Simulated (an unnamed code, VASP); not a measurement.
**Ni2N: VASP beside the unnamed code**

```
CELL_PARAMETERS angstrom
2.71077 0.00000 0.00000
-1.35539 2.34760 0.00000
0.00000 0.00000 8.89411
ATOMIC_POSITIONS crystal
Ni 0.33333 0.66667 0.61757
Ni 0.66667 0.33333 0.11757
Ni 0.33333 0.66667 0.88243
Ni 0.66667 0.33333 0.38243
N 0.33333 0.66667 0.25000
N 0.66667 0.33333 0.75000
```

Alike in both runs: functional PBE; k mesh 12 × 12 × 2; occupations gaussian, width 0.1 eV; no spin polarisation.

The unnamed code relaxed the structure, and its values are those at the end. VASP's run is a single point on that final structure, the one shown.

```csv
,VASP,unnamed code
version,VASP 6.6.1,unnamed code
potentials or method,"VASP PAW PBE potentials, release 64 (Ni, N)","scalar-relativistic, plane waves, PAW"
plane-wave cutoff (eV),520,420
valence electrons in the cell,50,82
```

The unnamed code gave:

| Property | Result |
| --- | --- |
| gap on the k mesh at the Fermi level (eV) | none |
| pressure (GPa) | 0.3 |
| rms of the force components (eV/Å) | 0.009 |

Q: Estimate VASP's values.

A: gap on the k mesh at the Fermi level (eV): none; pressure (GPa): 0.7; rms of the force components (eV/Å): 0.021.

A gap of «none» marks a metal or a gap that the smearing closes. The functional is the same, so the differences come from potentials, cutoffs and numerics. The two sets of potentials don't hold the same shells in valence.

Caveats: the run has no spin polarisation. Spin polarisation is off, so any magnetic state and its effect on volume and gap are missing.

How long it took:

- unnamed code: 46 s of wall time on 1 thread of an Intel Xeon Platinum 8488C (Sapphire Rapids), started by `dft run input.yaml --threads 1 --pin off --max-ram 2560MiB --backend cpu --events-out ev --progress --plain --runs-dir out`.

Each run was timed once on a host shared with other jobs, which can slow it. The unnamed code's time covers its whole relaxation, of 9 steps. The unnamed code was a development build.
